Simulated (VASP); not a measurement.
Given:

```xyz
63
Lattice="7.2489 0.0000 0.0000 0.0000 7.2489 0.0000 0.0000 0.0000 7.2489" Properties=species:S:1:pos:R:3 pbc="T T T"
B      3.6261     7.2460     7.2414
B      5.4440     1.8095     7.2389
B      5.4440     7.2429     1.8054
B      0.0054     7.2479     7.2437
B      1.8179     1.8097     7.2454
B      3.6291     3.6246     0.0036
B      5.4441     5.4356     7.2458
B      1.8178     0.0009     1.8053
B      3.6147     1.7564     1.7520
B      5.4971     3.6390     1.7522
B      3.6290     0.0076     3.6206
B      5.4971     1.7563     3.6345
B      5.4442     0.0009     5.4317
B      0.0080     3.6277     7.2415
B      1.8130     5.4408     0.0067
B      0.0102     1.8096     1.8053
B      1.8210     3.6135     1.8242
B      3.6402     5.4328     1.8244
B      0.0081     7.2458     3.6233
B      1.8208     1.8287     3.6090
B      5.4251     5.4330     3.6092
B      1.8129     0.0108     5.4366
B      3.6404     1.8286     5.4285
B      5.4250     3.6136     5.4284
B      0.0037     5.4356     1.8054
B      7.2457     3.6246     3.6203
B      1.7964     5.4572     3.6461
B      0.0037     1.8096     5.4315
B      1.7967     3.6507     5.4529
B      3.6034     5.4571     5.4530
B      7.2426     5.4408     5.4366
N      4.5428     0.9030     0.8988
N      6.3506     2.7109     0.8988
N      6.3506     0.9030     2.7064
N      0.9155     0.9059     0.9014
N      2.7456     2.7224     0.9251
N      4.5311     4.5078     0.9251
N      6.3478     6.3380     0.9016
N      2.7456     0.9292     2.7181
N      6.3243     4.5080     2.7182
N      4.5312     0.9291     4.5037
N      6.3244     2.7222     4.5035
N      6.3478     0.9059     6.3338
N      0.9164     4.5286     0.9150
N      2.7250     6.3373     0.9149
N      0.9106     2.7203     2.7161
N      2.7287     4.5252     2.7725
N      4.5333     6.3431     2.7162
N      0.9166     0.9195     4.5243
N      2.7288     2.7769     4.5204
N      4.4769     4.5249     4.5206
N      6.3345     6.3373     4.5244
N      2.7251     0.9195     6.3328
N      4.5333     2.7204     6.3388
N      6.3343     4.5285     6.3329
N      0.9099     6.3437     2.7185
N      0.8956     4.5389     4.5346
N      2.7146     6.3580     4.5344
N      0.9099     2.7229     6.3395
N      2.7149     4.5388     6.3538
N      4.5311     6.3439     6.3396
N      0.9071     6.3466     6.3423
C      3.5414     3.7126     3.7080
```
Cell charge +1.

Computed with HSE06 screened hybrid, VASP's PBE PAW potentials (set 64) (plane waves; VASP). Settings: PREC = Normal, LREAL = Auto, ISYM = 0, NELECT = 251.0, EDIFF = 1E-5, 400 eV cut-off, 1×1×1 Γ-centred mesh, Gaussian smearing of 0.050 eV, potentials B N C. Starting moments (MAGMOM): 63*0.0159. The cell's moment is fixed (NUPDOWN = 1).

The cell is charged, with a uniform compensating background. The supercell is sampled at Γ alone, which is coarse: total energies, pressure and levels can be off, energies of defects by several tenths of an eV.

Q: Estimate the cell moment, energy per atom (σ→0), largest force.

A: 
* **cell moment**: 1.00 μB
* **energy per atom (σ→0)**: -10.199 eV/atom
* **largest force**: 0.00477 Ha/bohr

Q: Give the moment on each site (PAW-sphere projection).

A: 
| site | moment (μB) |
|---|---|
| B1 | 0.00 |
| B2 | 0.00 |
| B3 | 0.00 |
| B4 | 0.00 |
| B5 | 0.00 |
| B6 | 0.00 |
| B7 | 0.00 |
| B8 | 0.00 |
| B9 | 0.04 |
| B10 | 0.04 |
| B11 | 0.00 |
| B12 | 0.04 |
| B13 | 0.00 |
| B14 | 0.00 |
| B15 | 0.00 |
| B16 | 0.00 |
| B17 | 0.00 |
| B18 | 0.00 |
| B19 | 0.00 |
| B20 | 0.00 |
| B21 | 0.00 |
| B22 | 0.00 |
| B23 | 0.00 |
| B24 | 0.00 |
| B25 | 0.00 |
| B26 | 0.00 |
| B27 | 0.01 |
| B28 | 0.00 |
| B29 | 0.01 |
| B30 | 0.01 |
| B31 | 0.00 |
| N32 | 0.01 |
| N33 | 0.01 |
| N34 | 0.01 |
| N35 | 0.00 |
| N36 | 0.00 |
| N37 | 0.00 |
| N38 | 0.00 |
| N39 | 0.00 |
| N40 | 0.00 |
| N41 | 0.00 |
| N42 | 0.00 |
| N43 | 0.00 |
| N44 | 0.00 |
| N45 | 0.00 |
| N46 | 0.00 |
| N47 | 0.01 |
| N48 | 0.00 |
| N49 | 0.00 |
| N50 | 0.01 |
| N51 | 0.01 |
| N52 | 0.00 |
| N53 | 0.00 |
| N54 | 0.00 |
| N55 | 0.00 |
| N56 | 0.01 |
| N57 | 0.00 |
| N58 | 0.00 |
| N59 | 0.01 |
| N60 | 0.00 |
| N61 | 0.01 |
| N62 | 0.00 |
| C63 | 0.40 |

The cell is a supercell with a defect, built from BN (zinc blende): C_B-vac_N, charge +1. The cell's shape comes from a PBE relaxation.
